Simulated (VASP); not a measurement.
These are r2SCAN meta-GGA, VASP's PBE PAW potentials (set 64) (plane waves; VASP) values and carry that method's errors.

Input for VASP

**INCAR**
```
LASPH=T   # aspherical one-centre terms
NELM=100   # most electronic steps
LMIXTAU=T
PREC=Accurate
SYSTEM=PbS
ALGO=Normal
METAGGA=R2SCAN
LWAVE=F
SIGMA=0.05
LCHARG=F
EDIFF=1E-6
NSW=60   # most ionic steps
ISMEAR=0   # Gaussian
EDIFFG=-0.01   # ionic stop
ENCUT=480   # plane-wave cut-off (eV)
ISIF=3
IBRION=2   # conjugate gradients
LREAL=F   # projection in real space or not
LMAXMIX=4
```

### KPOINTS
```
Automatic mesh
0
Gamma
7 7 7
0 0 0
```

**POSCAR**
```
PbS
1
    0.0000000000     2.9700000000     2.9700000000
    2.9700000000     0.0000000000     2.9700000000
    2.9700000000     2.9700000000     0.0000000000
Pb S
1 1
Direct
  0.0000000000   0.0000000000   0.0000000000
  0.5000000000   0.5000000000   0.5000000000
```

POTCAR, in this order: Pb_d S (PBE.64 set). Program: vasp_std.

Output of the run:

OUTCAR:
```
 ion  position               nearest neighbor table
   1  0.000  0.000  0.000-   2 2.97   2 2.97   2 2.97   2 2.97   2 2.97   2 2.97
   2  0.500  0.500  0.500-   1 2.97   1 2.97   1 2.97   1 2.97   1 2.97   1 2.97
  LATTYP: Found a face centered cubic cell.
 ALAT       =     5.9400000000
 Subroutine PRICEL returns:
 Original cell was already a primitive cell.
 Subroutine GETGRP returns: Found 48 space group operations
The static configuration has the point symmetry O_h .
The dynamic configuration has the point symmetry O_h .
 Subroutine INISYM returns: Found 48 space group operations
 Subroutine IBZKPT returns following result:
 Found     20 irreducible k-points:

 Following reciprocal coordinates:
            Coordinates               Weight
  0.000000  0.000000  0.000000      1.000000
  0.142857  0.000000  0.000000      8.000000
  0.285714  0.000000  0.000000      8.000000
  0.428571  0.000000  0.000000      8.000000
  0.142857  0.142857  0.000000      6.000000
  0.285714  0.142857  0.000000     24.000000
  0.428571  0.142857  0.000000     24.000000
 -0.428571  0.142857  0.000000     24.000000
 -0.285714  0.142857  0.000000     24.000000
 -0.142857  0.142857  0.000000     12.000000
  0.285714  0.285714  0.000000      6.000000
  0.428571  0.285714  0.000000     24.000000
 -0.428571  0.285714  0.000000     24.000000
 -0.285714  0.285714  0.000000     12.000000
  0.428571  0.428571  0.000000      6.000000
 -0.428571  0.428571  0.000000     12.000000
  0.428571  0.285714  0.142857     24.000000
 -0.428571  0.285714  0.142857     48.000000
 -0.428571  0.428571  0.142857     24.000000
 -0.285714  0.428571  0.142857     24.000000
   k-points           NKPTS =     20   k-points in BZ     NKDIM =     20   number of bands    NBANDS=     14
   number of dos      NEDOS =    301   number of ions     NIONS =      2
   total plane-waves  NPLWV =  27000
   dimension x,y,z NGX =    30 NGY =   30 NGZ =   30
   dimension x,y,z NGXF=    60 NGYF=   60 NGZF=   60
   ions per type =               1   1
   PREC   = accura    normal or accurate (medium, high low for compatibility)
   ISTART =      0    job   : 0-new  1-cont  2-samecut
   ICHARG =      2    charge: 1-file 2-atom 10-const
   ISPIN  =      1    spin polarized calculation?
   LNONCOLLINEAR =      F non collinear calculations
   LSORBIT =      F    spin-orbit coupling
   INIWAV =      1    electr: 0-lowe 1-rand  2-diag
   ENCUT  =  480.0 eV  35.28 Ry    5.94 a.u.   7.50  7.50  7.50*2*pi/ulx,y,z
   NELM   =    100;   NELMIN=  2; NELMDL= -5     # of ELM steps
   EDIFF  = 0.1E-05   stopping-criterion for ELM
   LREAL  =      F    real-space projection
   NLSPLINE    = F    spline interpolate recip. space projectors
   LMAXMIX     =    4 max onsite mixed and CHGCAR
   VOSKOWN=      0    Vosko Wilk Nusair interpolation
   EDIFFG = -.1E-01   stopping-criterion for IOM
   NSW    =     60    number of steps for IOM
   NBLOCK =      1;   KBLOCK =     60    inner block; outer block
   IBRION =      2    ionic relax: 0-MD 1-quasi-New 2-CG
   NFREE  =      1    steps in history (QN), initial steepest desc. (CG)
   ISIF   =      3    stress and relaxation
   ISYM   =      2    0-nonsym 1-usesym 2-fastsym
   TEIN   =    0.0    initial temperature
   TEBEG  =    0.0;   TEEND  =   0.0 temperature during run
   SMASS  =  -3.00    Nose mass-parameter (am)
   PSTRESS=    0.0 pullay stress
   NELECT =      20.0000    total number of electrons
   EFERMI =   0.00;   METHOD = LEGACY
   ISMEAR =     0;   SIGMA  =   0.05  broadening in eV -4-tet -1-fermi 0-gaus
   IALGO  =     38    algorithm
   LDIAG  =      T    sub-space diagonalisation (order eigenvalues)
   IMIX   =      4    mixing-type and parameters
     AMIX     =   0.40;   BMIX     =  1.00
     AMIX_MAG =   1.60;   BMIX_MAG =  1.00
...
```

**OSZICAR**
```
       N       E                     dE             d eps       ncg     rms          rms(c)
DAV:   1     0.100658747608E+03    0.10066E+03   -0.95962E+03   560   0.145E+03
DAV:   2    -0.567827258676E+02   -0.15744E+03   -0.15344E+03   578   0.362E+02
DAV:   3    -0.703574006693E+02   -0.13575E+02   -0.13507E+02   752   0.109E+02
DAV:   4    -0.706838726697E+02   -0.32647E+00   -0.32632E+00   628   0.198E+01
DAV:   5    -0.706963245674E+02   -0.12452E-01   -0.12452E-01   814   0.396E+00    0.468E+00
DAV:   6    -0.654560883905E+02    0.52402E+01   -0.28746E+00   680   0.329E+01    0.402E+00
DAV:   7    -0.655013720299E+02   -0.45284E-01   -0.70628E-01   572   0.114E+01    0.221E+00
DAV:   8    -0.654671505621E+02    0.34221E-01   -0.68139E-01   560   0.740E+00    0.833E-01
DAV:   9    -0.656062221274E+02   -0.13907E+00   -0.25419E-01   560   0.458E+00    0.640E-01
DAV:  10    -0.656031181677E+02    0.31040E-02   -0.33621E-02   656   0.212E+00    0.385E-01
DAV:  11    -0.656075117704E+02   -0.43936E-02   -0.14389E-02   572   0.113E+00    0.875E-02
DAV:  12    -0.656083570537E+02   -0.84528E-03   -0.70541E-03   584   0.946E-01    0.162E-01
DAV:  13    -0.656088146495E+02   -0.45760E-03   -0.71082E-04   602   0.256E-01    0.100E-01
DAV:  14    -0.656098267384E+02   -0.10121E-02   -0.72989E-04   596   0.318E-01    0.305E-02
DAV:  15    -0.656099631785E+02   -0.13644E-03   -0.20733E-04   608   0.173E-01    0.145E-02
DAV:  16    -0.656099612381E+02    0.19404E-05   -0.99285E-06   722   0.348E-02    0.541E-03
DAV:  17    -0.656099641836E+02   -0.29454E-05   -0.72993E-06   596   0.257E-02    0.337E-03
DAV:  18    -0.656099637336E+02    0.44994E-06   -0.23630E-07   346   0.484E-03
   1 F= -.65609964E+02 E0= -.65609964E+02  d E =-.656100E+02
       N       E                     dE             d eps       ncg     rms          rms(c)
DAV:   1    -0.657096239017E+02   -0.99660E-01   -0.33928E+00   692   0.355E+01    0.182E+00
DAV:   2    -0.656227604494E+02    0.86863E-01   -0.19733E-01   686   0.793E+00    0.668E-01
DAV:   3    -0.656110500788E+02    0.11710E-01   -0.53249E-02   708   0.440E+00    0.142E-01
DAV:   4    -0.656119202955E+02   -0.87022E-03   -0.32677E-03   572   0.747E-01    0.117E-01
DAV:   5    -0.656108203688E+02    0.10999E-02   -0.26059E-03   572   0.575E-01    0.441E-02
DAV:   6    -0.656111649417E+02   -0.34457E-03   -0.49896E-03   560   0.798E-01    0.221E-02
DAV:   7    -0.656122015656E+02   -0.10366E-02   -0.89164E-04   572   0.300E-01    0.804E-03
DAV:   8    -0.656121714341E+02    0.30132E-04   -0.19267E-05   596   0.361E-02    0.617E-03
DAV:   9    -0.656122096854E+02   -0.38251E-04   -0.38061E-05   578   0.701E-02    0.179E-03
DAV:  10    -0.656122094117E+02    0.27368E-06   -0.80311E-07   430   0.871E-03
   2 F= -.65612209E+02 E0= -.65612209E+02  d E =-.224568E-02
       N       E                     dE             d eps       ncg     rms          rms(c)
DAV:   1    -0.656216630140E+02   -0.94533E-02   -0.30262E-01   686   0.102E+01    0.560E-01
DAV:   2    -0.656135934076E+02    0.80696E-02   -0.18337E-02   680   0.246E+00    0.202E-01
DAV:   3    -0.656125689797E+02    0.10244E-02   -0.47343E-03   686   0.132E+00    0.466E-02
DAV:   4    -0.656126617363E+02   -0.92757E-04   -0.27573E-04   560   0.217E-01    0.375E-02
DAV:   5    -0.656125750441E+02    0.86692E-04   -0.20257E-04   560   0.163E-01    0.123E-02
DAV:   6    -0.656126066530E+02   -0.31609E-04   -0.39787E-04   560   0.232E-01    0.613E-03
DAV:   7    -0.656126953724E+02   -0.88719E-04   -0.72412E-05   560   0.879E-02    0.238E-03
DAV:   8    -0.656126934787E+02    0.18937E-05   -0.12055E-06   424   0.957E-03    0.153E-03
DAV:   9    -0.656126940438E+02   -0.56506E-06   -0.36079E-06   566   0.223E-02
   3 F= -.65612694E+02 E0= -.65612694E+02  d E =-.273031E-02
```

### OUTCAR
```
------------------------ aborting loop because EDIFF is reached ----------------------------------------
  FORCE on cell =-STRESS in cart. coord.  units (eV):
  Direction    XX          YY          ZZ          XY          YZ          ZX
  --------------------------------------------------------------------------------------
  Total        0.0041272      0.0041272      0.0041272      0.0000000     -0.0000000      0.0000000
  in kB        0.1241149      0.1241149      0.1241149      0.0000000     -0.0000000      0.0000000
  external PRESSURE =       0.1241149 kB  Pullay stress =       0.0000000 kB
  volume of cell :       53.28
      direct lattice vectors                 reciprocal lattice vectors
     0.000000000  2.986562718  2.986562718    -0.167416541  0.167416541  0.167416541
     2.986562718  0.000000000  2.986562718     0.167416541 -0.167416541  0.167416541
     2.986562718  2.986562718 -0.000000000     0.167416541  0.167416541 -0.167416541
  FREE ENERGIE OF THE ION-ELECTRON SYSTEM (eV)
  ---------------------------------------------------
  free  energy   TOTEN  =       -65.6126940438 eV

  energy  without entropy=      -65.6126940438  energy(sigma->0) =      -65.61269404

 reached required accuracy - stopping structural energy minimisation
```
(Selected blocks of OUTCAR.)

### CONTCAR
```
PbS
   1.00000000000000
     0.0000000000000000    2.9865627184187455    2.9865627184187455
     2.9865627184187455    0.0000000000000000    2.9865627184187455
     2.9865627184187455    2.9865627184187455   -0.0000000000000000
  Pb              S
     1     1
Direct
     0.0000000000000000    0.0000000000000000    0.0000000000000000
     0.5000000000000000    0.5000000000000000    0.5000000000000000
```

File OUTCAR:
```
 val. band max:        5.2003262731   @ k =   0.4286   0.0000   0.0000

 cond. band min:       6.3788639466   @ k =   0.4286   0.0000   0.0000


 Fermi energy:         5.4333662841

 k-point     1 :       0.0000    0.0000    0.0000
  band No.  band energies     occupation
      1     -11.9944      2.00000
      2     -11.9944      2.00000
      3     -11.9944      2.00000
      4     -11.9778      2.00000
      5     -11.9778      2.00000
      6      -8.5967      2.00000
      7      -0.7205      2.00000
      8       3.2009      2.00000
      9       3.2009      2.00000
     10       3.2009      2.00000
     11      10.9183      0.00000
     12      10.9183      0.00000
     13      10.9183      0.00000
     14      12.6143      0.00000

 k-point     2 :       0.1429    0.0000    0.0000
  band No.  band energies     occupation
      1     -11.9935      2.00000
      2     -11.9915      2.00000
      3     -11.9915      2.00000
      4     -11.9785      2.00000
      5     -11.9785      2.00000
      6      -8.4261      2.00000
      7      -1.3136      2.00000
      8       3.2559      2.00000
      9       3.2559      2.00000
     10       3.6532      2.00000
     11       9.4573      0.00000
     12       9.9645      0.00000
     13       9.9645      0.00000
     14      12.5203      0.00000

 k-point     3 :       0.2857    0.0000    0.0000
  band No.  band energies     occupation
      1     -12.0002      2.00000
      2     -12.0002      2.00000
      3     -11.9920      2.00000
      4     -11.9648      2.00000
      5     -11.9648      2.00000
      6      -7.9714      2.00000
      7      -2.4781      2.00000
      8       3.4050      2.00000
      9       3.4050      2.00000
     10       4.4639      2.00000
     11       7.6453      0.00000
     12       8.6112      0.00000
     13       8.6112      0.00000
     14      12.8909      0.00000

 k-point     4 :       0.4286    0.0000    0.0000
  band No.  band energies     occupation
...
```

Unless said otherwise, spin-orbit coupling is left out, though it shifts the bands of the heavy elements here.

The compound is PbS in the rock salt structure. This run relaxes it. Symmetry was kept, so distortions that lower it aren't found.
